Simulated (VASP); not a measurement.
Calculation: PBE GGA, VASP's PBE PAW potentials (set 64) (plane waves; VASP).

VASP ran on this input.

File POSCAR:
```
Mg
1
    1.6371000000    -2.8355410000     0.0000000000
    1.6371000000     2.8355410000     0.0000000000
    0.0000000000     0.0000000000     5.3142000000
Mg
2
Direct
  0.3611665144   0.7121338338   0.2500000000
  0.6666670000   0.3333330000   0.7500000000
```

File KPOINTS:
```
Automatic mesh
0
Gamma
10 10 5
0 0 0
```

INCAR:
```
SYSTEM = Mg
PREC = Accurate
ENCUT = 400
EDIFF = 1E-6
NELM = 100
ALGO = Normal
LREAL = .FALSE.
LASPH = .TRUE.
ISMEAR = 1
SIGMA = 0.1
GGA = PE
LWAVE = .FALSE.
LCHARG = .FALSE.
ISIF = 2
IBRION = 2
NSW = 40
EDIFFG = -0.01
```

POTCAR, in this order: Mg (PBE.64 set). Program: vasp_std.

Output of the run:

File OSZICAR:
```
       N       E                     dE             d eps       ncg     rms          rms(c)
DAV:   1    -0.395955793531E+00   -0.39596E+00   -0.10909E+03  1872   0.381E+02
DAV:   2    -0.296468998121E+01   -0.25687E+01   -0.24008E+01  2436   0.246E+01
DAV:   3    -0.298185956819E+01   -0.17170E-01   -0.16828E-01  2574   0.288E+00
DAV:   4    -0.298191209825E+01   -0.52530E-04   -0.52527E-04  2640   0.136E-01
DAV:   5    -0.298191231311E+01   -0.21485E-06   -0.21493E-06  2622   0.633E-03    0.961E-01
DAV:   6    -0.297618822337E+01    0.57241E-02   -0.82267E-04  2286   0.308E-01    0.617E-01
DAV:   7    -0.296863081853E+01    0.75574E-02   -0.32915E-03  2034   0.541E-01    0.359E-02
DAV:   8    -0.296864542209E+01   -0.14604E-04   -0.16941E-05  2976   0.344E-02    0.817E-03
DAV:   9    -0.296864316495E+01    0.22571E-05   -0.14786E-06  2136   0.850E-03    0.636E-04
DAV:  10    -0.296864284613E+01    0.31882E-06   -0.58507E-09  1404   0.709E-04
   1 F= -.29686428E+01 E0= -.29677587E+01  d E =-.296864E+01
       N       E                     dE             d eps       ncg     rms          rms(c)
DAV:   1    -0.296927422425E+01   -0.63106E-03   -0.93353E-04  1908   0.244E-01    0.500E-03
DAV:   2    -0.296927515751E+01   -0.93326E-06   -0.40170E-06  2730   0.176E-02
   2 F= -.29692752E+01 E0= -.29683880E+01  d E =-.632311E-03
       N       E                     dE             d eps       ncg     rms          rms(c)
DAV:   1    -0.297090215773E+01   -0.16279E-02   -0.83750E-03  1902   0.729E-01    0.146E-02
DAV:   2    -0.297091040360E+01   -0.82459E-05   -0.35870E-05  2778   0.526E-02    0.983E-03
DAV:   3    -0.297091353686E+01   -0.31333E-05   -0.20311E-06  2340   0.144E-02    0.133E-03
DAV:   4    -0.297091361382E+01   -0.76964E-07   -0.38854E-08  1518   0.190E-03
   3 F= -.29709136E+01 E0= -.29700181E+01  d E =-.227077E-02
       N       E                     dE             d eps       ncg     rms          rms(c)
DAV:   1    -0.297301322885E+01   -0.20997E-02   -0.33437E-02  1884   0.146E+00    0.303E-02
DAV:   2    -0.297304815757E+01   -0.34929E-04   -0.14643E-04  2742   0.107E-01    0.203E-02
DAV:   3    -0.297306210171E+01   -0.13944E-04   -0.85242E-06  2316   0.297E-02    0.273E-03
DAV:   4    -0.297306237492E+01   -0.27321E-06   -0.16528E-07  1872   0.387E-03
   4 F= -.29730624E+01 E0= -.29721554E+01  d E =-.441953E-02
       N       E                     dE             d eps       ncg     rms          rms(c)
DAV:   1    -0.297304260612E+01    0.19496E-04   -0.13264E-01  1920   0.291E+00    0.616E-02
DAV:   2    -0.297318583868E+01   -0.14323E-03   -0.59033E-04  2784   0.213E-01    0.413E-02
DAV:   3    -0.297324426220E+01   -0.58424E-04   -0.34151E-05  2256   0.600E-02    0.541E-03
DAV:   4    -0.297324526012E+01   -0.99792E-06   -0.64580E-07  2490   0.760E-03
   5 F= -.29732453E+01 E0= -.29723375E+01  d E =-.460241E-02
       N       E                     dE             d eps       ncg     rms          rms(c)
DAV:   1    -0.297375839229E+01   -0.51413E-03   -0.26600E-02  1890   0.130E+00    0.278E-02
DAV:   2    -0.297378796753E+01   -0.29575E-04   -0.11887E-04  2772   0.961E-02    0.186E-02
DAV:   3    -0.297380014708E+01   -0.12180E-04   -0.71504E-06  2226   0.273E-02    0.244E-03
DAV:   4    -0.297380035914E+01   -0.21206E-06   -0.13483E-07  1764   0.346E-03
   6 F= -.29738004E+01 E0= -.29728891E+01  d E =-.515751E-02
```

### OUTCAR
```
------------------------ aborting loop because EDIFF is reached ----------------------------------------
  FORCE on cell =-STRESS in cart. coord.  units (eV):
  Direction    XX          YY          ZZ          XY          YZ          ZX
  --------------------------------------------------------------------------------------
  Total       -0.8328796     -0.8251123     -0.4413910      0.0003192      0.0000000      0.0000000
  in kB      -27.0466687    -26.7944368    -14.3335906      0.0103668      0.0000000      0.0000000
  external PRESSURE =     -22.7248987 kB  Pullay stress =       0.0000000 kB
  volume of cell :       49.34
      direct lattice vectors                 reciprocal lattice vectors
     1.637100000 -2.835541000  0.000000000     0.305418117 -0.176333194  0.000000000
     1.637100000  2.835541000  0.000000000     0.305418117  0.176333194  0.000000000
     0.000000000  0.000000000  5.314200000     0.000000000  0.000000000  0.188175078
 POSITION                                       TOTAL-FORCE (eV/Angst)
 -----------------------------------------------------------------------------------
      1.69734      0.96703      1.32855        -0.000260      0.003599      0.000000
      1.69686     -0.91703      3.98565         0.000260     -0.003599     -0.000000
 -----------------------------------------------------------------------------------
    total drift:                                0.000000     -0.000001      0.000000
  FREE ENERGIE OF THE ION-ELECTRON SYSTEM (eV)
  ---------------------------------------------------
  free  energy   TOTEN  =        -2.9738003591 eV

  energy  without entropy=       -2.9710666813  energy(sigma->0) =       -2.97288913

 reached required accuracy - stopping structural energy minimisation
```
(Selected blocks of OUTCAR.)

CONTCAR:
```
Mg
   1.00000000000000
     1.6371000000000000   -2.8355410000000001    0.0000000000000000
     1.6371000000000000    2.8355410000000001    0.0000000000000000
     0.0000000000000000    0.0000000000000000    5.3141999999999996
  Mg
     2
Direct
     0.3478776153112854    0.6889165820643948    0.2500000000000000
     0.6799558990887087    0.3565502517356114    0.7500000000000000
```

The compound is Mg in the hcp structure. In the starting cell atoms are displaced from their ideal sites. This run relaxes the ions in a fixed cell. Symmetry was kept, so distortions that lower it aren't found.
